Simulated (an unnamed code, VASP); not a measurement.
# CuF: VASP beside the unnamed code

Wanted: the spread between two codes on one cell, functional and k mesh. The cell is generated by rule, not measured, and may not be a known phase. The cell is taken from a series of runs on this material, whose earlier steps may have relaxed or scaled it; both programs get it as it stands.

Method: plane waves, with VASP 6.6.1 beside it; single point at r2SCAN, in the unnamed code.

The structure was built from a prototype and need not be the compound's stable phase.

### Step 1. Set-up

The structure is monoclinic, space group P2_1/m (No. 11). Conventional cell: a = 2.738 Å, b = 5.477 Å, c = 2.738 Å, α = 90.00°, β = 90.00°, γ = 90.00°. Cu has 6 F at 2.21 to 2.44 Å nearest. Nearest to F lie 6 Cu at 2.21 to 2.44 Å. Farther neighbours and most contacts between anions are not listed.

Coordinates:

```cif
data_structure
_symmetry_space_group_name_H-M 'P 1'
_symmetry_Int_Tables_number 1
_cell_length_a 2.7385
_cell_length_b 2.7385
_cell_length_c 5.4769
_cell_angle_alpha 90.000
_cell_angle_beta 90.000
_cell_angle_gamma 90.000
_cell_volume 41.07
loop_
_atom_site_label
_atom_site_type_symbol
_atom_site_fract_x
_atom_site_fract_y
_atom_site_fract_z
_atom_site_occupancy
Cu1 Cu 0.00000 0.00000 0.00000 1
Cu2 Cu 0.00000 0.00000 0.50000 1
F3 F 0.46727 0.42663 0.25000 1
F4 F 0.53273 0.57337 0.75000 1
```

### Step 2. VASP: single point, r2SCAN

With cell and atoms fixed, the geometry can't cause a difference; cores, projectors, grids and the points listed under the comparison can.

Lines of VASP's logs that name or quote its potential files are left out.

INCAR

```
SYSTEM = CuF
PREC = Accurate
ENCUT = 660
EDIFF = 1E-06
NELM = 120
ISMEAR = 1
SIGMA = 0.15
LREAL = .FALSE.
ALGO = Normal
METAGGA = R2SCAN
LASPH = .TRUE.
NBANDS = 24
LORBIT = 11
LWAVE = .FALSE.
LCHARG = .FALSE.
ISIF = 2
GGA_COMPAT = .FALSE.
LMIXTAU = .TRUE.
KPAR = 2
```

POSCAR

```
CuF
1.0
    2.7384665451      0.0000000000      0.0000000000
    0.0000000000      2.7384665451      0.0000000000
    0.0000000000      0.0000000000      5.4769330902
Cu F
2 2
Direct
    0.0000000000      0.0000000000      0.0000000000
    0.0000000000      0.0000000000      0.5000000000
    0.4672674029      0.4266337973      0.2500000000
    0.5327325971      0.5733662027      0.7500000000
```

KPOINTS

```
Automatic mesh
0
Gamma
14 14 8
0 0 0
```

PAW data sets: Cu and F (PBE family, release 64).

Launch:

```sh
mpirun -np 2 vasp_std
```

Numbers of over 12 decimals in the logs are rounded to 6 here.

What it wrote:

```text
[banner, memory and clock lines left out]
running    2 mpi-ranks, on    1 nodes
 distrk:  each k-point on    1 cores,    2 groups
 distr:  one band on    1 cores,    1 groups

 POSCAR found type information on POSCAR CuF
 POSCAR found :  2 types and       4 ions
|                                                                             |
|               ----> ADVICE to this user running VASP <----                  |
|                                                                             |
|     You enforced a specific xc type in the INCAR file but a different       |
|     [... a line on the potential file left out ...]
|     I HOPE YOU KNOW WHAT YOU ARE DOING!                                     |
|                                                                             |

 LDA part: xc-table for (None), standard interpolation
 POSCAR, INCAR and KPOINTS ok, starting setup
 FFT: planning ... GRIDC
 FFT: planning ... GRID_SOFT
 FFT: planning ... GRID
 WAVECAR not read
 entering main loop
       N       E                     dE             d eps       ncg     rms          rms(c)
DAV:   1     0.353639828251E+03    0.35364E+03   -0.21561E+04 25648   0.293E+03
DAV:   2     0.529601269209E+01   -0.34834E+03   -0.32908E+03 24624   0.498E+02
DAV:   3    -0.399929395294E+02   -0.45289E+02   -0.43706E+02 30720   0.197E+02
DAV:   4    -0.411972022813E+02   -0.12043E+01   -0.12015E+01 28344   0.336E+01
DAV:   5    -0.412127677642E+02   -0.15565E-01   -0.15565E-01 31256   0.338E+00    0.891E+00
DAV:   6    -0.351314067325E+02    0.60814E+01   -0.18265E+01 31952   0.896E+01    0.818E+00
DAV:   7    -0.305087317387E+02    0.46227E+01   -0.35161E+00 31968   0.497E+01    0.305E+00
DAV:   8    -0.312954835798E+02   -0.78675E+00   -0.11061E+00 32480   0.213E+01    0.769E-01
DAV:   9    -0.312548698019E+02    0.40614E-01   -0.33419E-01 27408   0.797E+00    0.108E+00
DAV:  10    -0.315577931274E+02   -0.30292E+00   -0.38778E-01 32400   0.997E+00    0.700E-01
DAV:  11    -0.315610111007E+02   -0.32180E-02   -0.11234E-02 32568   0.123E+00    0.559E-01
DAV:  12    -0.315602671637E+02    0.74394E-03   -0.13032E-02 33864   0.176E+00    0.217E-01
DAV:  13    -0.315603923532E+02   -0.12519E-03   -0.13398E-03 24272   0.306E-01    0.203E-01
DAV:  14    -0.315598188484E+02    0.57350E-03   -0.55400E-05 33624   0.122E-01    0.185E-01
[...]
DAV:  18    -0.315613711252E+02    0.49055E-03   -0.41115E-04 36320   0.404E-01    0.156E-01
DAV:  19    -0.315613205485E+02    0.50577E-04   -0.85102E-05 26072   0.791E-02    0.135E-01
DAV:  20    -0.315612159402E+02    0.10461E-03   -0.73308E-05 38024   0.139E-01    0.959E-02
DAV:  21    -0.315611486629E+02    0.67277E-04   -0.11069E-04 37824   0.169E-01    0.429E-02
DAV:  22    -0.315611309774E+02    0.17686E-04   -0.26640E-05 36448   0.829E-02    0.201E-02
DAV:  23    -0.315611248785E+02    0.60988E-05   -0.64410E-06 30592   0.407E-02    0.788E-03
DAV:  24    -0.315611228730E+02    0.20055E-05   -0.13995E-06 14856   0.149E-02    0.312E-03
DAV:  25    -0.315611224745E+02    0.39852E-06   -0.16303E-06 16032   0.114E-02
   1 F= -.31561122E+02 E0= -.31567131E+02  d E =0.180266E-01
```

OUTCAR, selected parts (step 2):

```text
ion  position               nearest neighbor table
   1  0.000  0.000  0.000-   3 2.21   4 2.21   4 2.32   3 2.32   2 2.74   2 2.74
   2  0.000  0.000  0.500-   3 2.21   4 2.21   4 2.32   3 2.32   1 2.74   1 2.74
   3  0.467  0.427  0.250-   1 2.21   2 2.21   1 2.32   2 2.32
   4  0.533  0.573  0.750-   1 2.21   2 2.21   1 2.32   2 2.32

  LATTYP: Found a simple tetragonal cell.
 ALAT       =     2.7384665451
 C/A-ratio  =     2.0000000000

 Subroutine GETGRP returns: Found  4 space group operations
 (whereof  2 operations were pure point group operations)

The static configuration has the point symmetry S_2 .
 The point group associated with its full space group is C_2h.

 Found    500 irreducible k-points:

   k-points           NKPTS =    500   k-points in BZ     NKDIM =    500   number of bands    NBANDS=     24

   dimension x,y,z NGX =    24 NGY =   24 NGZ =   48
   dimension x,y,z NGXF=    48 NGYF=   48 NGZF=   96

   ENCUT  =  660.0 eV  48.51 Ry    6.96 a.u.   5.74  5.74 11.47*2*pi/ulx,y,z

   NELECT =      36.0000    total number of electrons

 k-points in reciprocal lattice and weights: Automatic mesh
   0.00000000  0.00000000  0.00000000       0.001
   0.07142857  0.00000000  0.00000000       0.001
   0.00000000  0.07142857  0.00000000       0.001
   0.14285714  0.00000000  0.00000000       0.001
   0.00000000  0.14285714  0.00000000       0.001
   0.21428571  0.00000000  0.00000000       0.001
   0.00000000  0.21428571  0.00000000       0.001
   0.28571429  0.00000000  0.00000000       0.001
   0.00000000  0.28571429  0.00000000       0.001
[...]
-0.42857143  0.50000000  0.50000000       0.001
   0.50000000  0.50000000  0.50000000       0.001

 average (electrostatic) potential at core
       1 -69.8950       2 -69.8950       3 -79.6180       4 -79.6180

 E-fermi :   4.9498

 k-point     1 :       0.0000    0.0000    0.0000
  band No.  band energies     occupation
    ...
     15       4.5199      2.00039
     16       4.5640      2.00167
     17       4.6194      2.00788
     18       4.6621      2.02067
     19       4.9409      1.09999
     20       9.6037      0.00000
     21      10.2588      0.00000
     22      20.9317      0.00000
     23      20.9811      0.00000
     24      21.1883      0.00000

 k-point     2 :       0.0714    0.0000    0.0000
  band No.  band energies     occupation
    ...
     15       4.5167      2.00035
     16       4.5533      2.00119
     17       4.6213      2.00826
     18       4.6427      2.01367
     19       4.9195      1.33381
     20       9.8279      0.00000
     21      10.2385      0.00000
     22      19.8835      0.00000
     23      21.1613      0.00000
     24      21.2779      0.00000

 k-point     3 :       0.0000    0.0714    0.0000
  band No.  band energies     occupation
    ...
     15       4.5215      2.00041
     16       4.5415      2.00081
     17       4.6042      2.00531
     18       4.6238      2.00879
     19       4.9258      1.26728
     20       9.8277      0.00000
     21      10.2442      0.00000
     22      19.7841      0.00000
     23      20.9870      0.00000
     24      21.1893      0.00000

  Total        0.3529561      0.3976878      0.3417643     -0.4423504      0.0000000      0.0000000
  in kB       13.7682567     15.5131677     13.3316832    -17.2553865      0.0000000      0.0000000
  external PRESSURE =      14.2043692 kB  Pullay stress =       0.0000000 kB

  energy-cutoff  :      660.00
  volume of cell :       41.07
      direct lattice vectors                 reciprocal lattice vectors
     2.738466545  0.000000000  0.000000000     0.365167872  0.000000000  0.000000000
     0.000000000  2.738466545  0.000000000     0.000000000  0.365167872  0.000000000
     0.000000000  0.000000000  5.476933090     0.000000000  0.000000000  0.182583936

 POSITION                                       TOTAL-FORCE (eV/Angst)
 -----------------------------------------------------------------------------------
      0.00000      0.00000      0.00000         0.000000      0.000000      0.000000
      0.00000      0.00000      2.73847         0.000000      0.000000      0.000000
      1.27960      1.16832      1.36923        -0.192952     -0.224208      0.000000
      1.45887      1.57014      4.10770         0.192952      0.224208      0.000000
 -----------------------------------------------------------------------------------
    total drift:                                0.000000     -0.000000      0.000000

  FREE ENERGIE OF THE ION-ELECTRON SYSTEM (eV)
  ---------------------------------------------------
  free  energy   TOTEN  =       -31.5611224745 eV

  energy  without entropy=      -31.5791490270  energy(sigma->0) =      -31.56713133

 total charge
# of ion       s       p       d       tot
------------------------------------------
    1        0.207   0.158   9.453   9.818
    2        0.207   0.158   9.453   9.818
    3        1.748   4.322   0.000   6.070
    4        1.748   4.322   0.000   6.070
--------------------------------------------------
tot          3.909   8.960  18.906  31.776

[... 3 further parts left out ...]
```

This run has no spin polarisation, although Cu can carry a moment. The PAW data sets were made with PBE, which is usual practice but a small mismatch for other functionals. Oxides and halides of Cu are often magnetic insulators, and a metal at this level, without U or exact exchange, may be an artefact.

### Step 3. The unnamed code: single point, r2SCAN

The unnamed code runs on its default PAW (the set named soft_2) files.

The same cell, functional, mesh and smearing now go to the unnamed code, which takes its cutoff from its data sets.

input.yaml

```yaml
crystal:
  lattice:
    - [2.7384665451, 0.0, 0.0]
    - [0.0, 2.7384665451, 0.0]
    - [0.0, 0.0, 5.4769330902]
  atoms:
    - { symbol: Cu, position: [0.0, 0.0, 0.0] }
    - { symbol: Cu, position: [0.0, 0.0, 0.5] }
    - { symbol: F, position: [0.4672674029, 0.4266337973, 0.25] }
    - { symbol: F, position: [0.5327325971, 0.5733662027, 0.75] }
kpoints:
  mp_grid: { grid: [14, 14, 8] }
hamiltonian:
  xc: r2scan
scf:
  occupations: { method: methfessel_paxton, width: 0.15 }
output:
  forces: true
  stress: true
  eigenvalues: true
```

Launch:

```sh
dft run input.yaml --threads 4 --pin off --max-ram 7168MiB --backend cpu --events-out ev --progress --plain --runs-dir out
```

What it wrote:

```text
Engine: dft, aarch64-unknown-linux-gnu
Pseudopotentials: kind: paw
Pseudopotential: Cu, paw, valence charge 19, recommended cutoff 500 eV (meta_gga), Cu.paw
Pseudopotential: F, paw, valence charge 7, recommended cutoff 500 eV (meta_gga), F.paw
Functional definition: r2SCAN
  parameter k0 = 0.174
  parameter k1 = 0.065
  parameter a1 = 4.9479
  exchange = r2scan_x(k0 = k0, k1 = k1, a1 = a1)
  correlation = r2scan_c
Crystal: 4 atoms, lattice volume = 41.073 Å³
Basis set: ecut = 500 eV, 983 PW (Γ), exchange–correlation on 80×80×160 points (64 copies of the dense FFT grid, shifted against one another)
Bands: 32, of which v1, the nominal top of the filled ones, is band 26 counted from 1 (25 counted from 0)
Symmetry: 4 space group operations
Space group: P21/m (ITA 11), of the structure as read, at distance tolerance 3.5e-5 Å
k-points: 500 of 1568
Non-local potential: Cu, projectors of the file, l = 0: 3, l = 1: 2, l = 2: 3, l = 3: 1
Non-local potential: F, projectors of the file, l = 0: 2, l = 1: 2, l = 2: 1
PAW form: soft (Blöchl's): semilocal exchange-correlation on the pseudo side does not see the compensation charge
PAW frozen core: Cu, regenerated for the run's functional (the file was generated under x = pbe(κ = 0.804, μ = 0.219515), c = pbe(β = 0.066725))
PAW frozen core: F, regenerated for the run's functional (the file was generated under x = pbe(κ = 0.804, μ = 0.219515), c = pbe(β = 0.066725))
PAW one-centre angular grid: Cu, 590 points (default); XC on 160 Gauss nodes
PAW one-centre angular grid: F, 302 points (default); XC on 160 Gauss nodes
Initial density: superposition of atomic densities (neutral atoms: chi_scale 0, normalization atom), corrected by the library's trained network
Initial wavefunctions: pseudopotential atomic-orbital guess
Functional: x = r2scan, c = r2scan; τ floored in thin density (d = 2e-4 eV/Å³)
SCF iter   1: F=—  HF=-14879.885711 eV  |F-HF|=—  |Δ(HF+E_count)|=         —  Δρ=4.38e-2  dr2=4.37e-1  dr2_τ=3.83e-2  ethr=1.77e-3  ⟨swp⟩=4.4  Hψ=53961  notcnv=0  defer=6
preconditioner: auto → Kerker (q_TF=auto, 2.838 Å⁻¹)  [metal: Δε(μ)=0.008 eV  Ē_g=13.887 eV  σ=0.150 eV  W_gap=0.05  n_scr=16 (ndim 8)  ℏωp=34.8 eV  f_vac=0.000  D(μ)=2.76/eV (n_scr^D=38)]
SCF iter   2: F=—  HF=-14879.859661 eV  |F-HF|=—  |Δ(HF+E_count)|=   2.61e-2  S|Δr|=    0.00e0  Δρ=1.24e-2  dr2=3.08e-2  dr2_τ=6.60e-3  ethr=8.41e-4  ⟨swp⟩=2.0  Hψ=27312  notcnv=0  defer=688
SCF iter   3: F=—  HF=-14879.835534 eV  |F-HF|=—  |Δ(HF+E_count)|=   2.41e-2  S|Δr|=    0.00e0  Δρ=1.26e-2  dr2=4.17e-2  dr2_τ=7.71e-4  ethr=5.92e-5  ⟨swp⟩=2.0  Hψ=30580  notcnv=0  defer=688
SCF iter   4: F=—  HF=-14879.827545 eV  |F-HF|=—  |Δ(HF+E_count)|=   7.99e-3  S|Δr|=    0.00e0  Δρ=3.93e-3  dr2=4.82e-3  dr2_τ=2.22e-4  ethr=5.92e-5  ⟨swp⟩=1.0  Hψ=20004  notcnv=0  defer=684
SCF iter   5: F=—  HF=-14879.826953 eV  |F-HF|=—  |Δ(HF+E_count)|=   5.92e-4  S|Δr|=    0.00e0  Δρ=1.09e-3  dr2=2.09e-4  dr2_τ=3.61e-5  ethr=9.28e-6  ⟨swp⟩=2.0  Hψ=20530  notcnv=0  defer=684
SCF iter   6: F=—  HF=-14879.827222 eV  |F-HF|=—  |Δ(HF+E_count)|=   2.69e-4  S|Δr|=    0.00e0  Δρ=4.15e-4  dr2=5.71e-5  dr2_τ=2.50e-6  ethr=4.02e-7  ⟨swp⟩=2.0  Hψ=21029  notcnv=0  defer=684
SCF iter   7: F=—  HF=-14879.827214 eV  |F-HF|=—  |Δ(HF+E_count)|=   7.40e-6  S|Δr|=    0.00e0  Δρ=8.36e-5  dr2=1.25e-6  dr2_τ=2.33e-7  ethr=1.10e-7  ⟨swp⟩=2.6  Hψ=25327  notcnv=0  defer=684
SCF iter   8: F=-14879.827215 eV  HF=-14879.827214 eV  |F-HF|=2.51e-8  |Δ(HF+E_count)|=   2.21e-7  S|Δr|=    0.00e0  Δρ=1.43e-5  dr2=3.91e-8  dr2_τ=7.31e-9  ethr=1.92e-10  ⟨swp⟩=7.0  Hψ=68983  notcnv=0
SCF 1 converged in 8 iterations: F = -14879.827215 eV  dr2 = 3.91e-8
  greatest PAW one-centre occupation: 1.001 electrons in one spin orbital (limit 2), on the Cu atom at site 1 (counted from 0), in its partial waves of l = 1
SCF converged after 8 iterations
Stability not checked: this state was not tested for a lower state beside it, because cold or Methfessel-Paxton smearing, or corrected tetrahedra, fill the levels in a way that the test cannot read (fill_not_monotonic; see scf.lower_state_search)
Free energy (F): -14879.827215 eV
Harris-Foulkes:  -14879.827214 eV  (|F-HF|=2.51e-8)
Internal energy: -14879.845652 eV  (E = F + TS)
E sigma→0 (E₀):  -14879.831824 eV
Entropy (-TS):   0.018438 eV (4.609 meV/atom)
Fermi energy:    11.391769 eV
--- Per-component energies (eV) ---
  E_band       = -898.370234
  E_kinetic    = 1017.613205
  E_local      = -9812.664606  (includes V_loc(G=0)·N_el)
  E_nonlocal   = 987.667186
  E_hartree    = 4274.138457
  E_xc         = -319.145154
  E_vxc        = -469.135205  (∫ρ·V_xc dr)
  E_paw        = -3805.974799  (= ΣΔE_a)
  E_vpaw       = -1202.709761  (= ΣTr[D̂ρ^β])
  E_aug_tail   = 0.002580  (compensation charges beyond the density's cutoff)
  E_vtau       = 32.578794  (kinetic-family band-sum trace: ∫τ·v_τ [+ j·A + Jᵃ·Aᵃ] dr)
  E_ewald      = -7220.817522
  E_core_change = -0.664999  (= ΣΔE_core)
  E_smearing   = 0.018438  (= −TS)
  E_closure    = -0.000000  (closes the sum)
  Σ components = -14879.827215   (vs F -14879.827215, Δ=0.00e0)
--- Forces (eV/Å), atoms counted from 1 ---
  atom   1  Cu     0.00000000     0.00000000    -0.00000000
  atom   2  Cu     0.00000000     0.00000000     0.00000000
  atom   3  F     -0.20753730    -0.24512267     0.00000000
  atom   4  F      0.20753730     0.24512267     0.00000000
  max |Σ_I F_I| component: 2.78e-17 eV/Å
--- Stress (GPa, compression-positive) ---
        1.394326      -1.813367       0.000000
       -1.813364       1.617800       0.000000
        0.000000       0.000000       1.291227
  P = ⅓ Tr σ = 1.4345 GPa (14.345 kbar)
--- Band table (eV; the first three rows and the last of 500) ---
  k-point 0: bands = [... 22 lower, 10.9651, 11.0091, 11.0631, 11.1078, 11.3879, 16.0775, 16.7198, 27.4035, ... 2 higher]
  k-point 1: bands = [... 22 lower, 10.9668, 11.0063, 11.0372, 11.1090, 11.3923, 15.1851, 17.7144, 26.3824, ... 2 higher]
  k-point 2: bands = [... 22 lower, 10.9644, 10.9700, 11.0309, 11.1166, 11.4429, 14.1433, 19.0566, 24.9374, ... 2 higher]
  k-point 499: bands = [... 22 lower, 11.1738, 11.1738, 11.3545, 11.3545, 17.2567, 17.2567, 19.8117, 19.8117, ... 2 higher]
```

The job ended after 17 s (4 threads of Arm Neoverse V1, shared host).

Reading the cycles: dr2 is the Hartree energy of the density residual (eV), the measure of convergence; HF is the Harris–Foulkes estimate of the energy, which meets the free energy F at convergence.

The run ends at a pressure of 1.43 GPa, with forces up to 0.32 eV/Å.

### Step 4. Comparison

Known differences besides the PAW data sets themselves: VASP keeps PBE cores, the unnamed code makes them for the functional; the data sets differ in valence electrons: 52 a cell in the unnamed code, 36 in VASP; the data sets hold 52 valence electrons in the unnamed code (default PAW (the set named soft_2) files) and 36 in VASP; the cutoff is 500 eV in the unnamed code and 660 eV in VASP. Total energies have different zeros and are not compared.

Compared:

```csv
quantity,unnamed code,VASP,difference
pressure (GPa),1.43,1.42,+0.01
```

Forces (eV/Å; atoms numbered as in POSCAR):

```csv
atom,"unnamed code x, y, z","VASP x, y, z"
Cu1,"0.000, 0.000, 0.000","0.000, 0.000, 0.000"
Cu2,"0.000, 0.000, 0.000","0.000, 0.000, 0.000"
F3,"-0.208, -0.245, 0.000","-0.193, -0.224, 0.000"
F4,"0.208, 0.245, 0.000","0.193, 0.224, 0.000"
```

The forces differ by 10 meV/Å r.m.s., which is 8.6 % of the r.m.s. force of 0.12 eV/Å (both taken over all components).

(Part 1 of 2 ends here.)

[Lines on the potential files, build, host, timing and source positions are cut from VASP's logs without a mark.]

[Logs are printed without paths, hosts, clocks, repeated set-up lines and the standing remarks that a program may print on its own settings, such as how far it seeks lower states.]

[Hosts, paths, dates, database ids (printed as entryN), source tags and the programs' standing remarks are cut or masked in the printed files.]
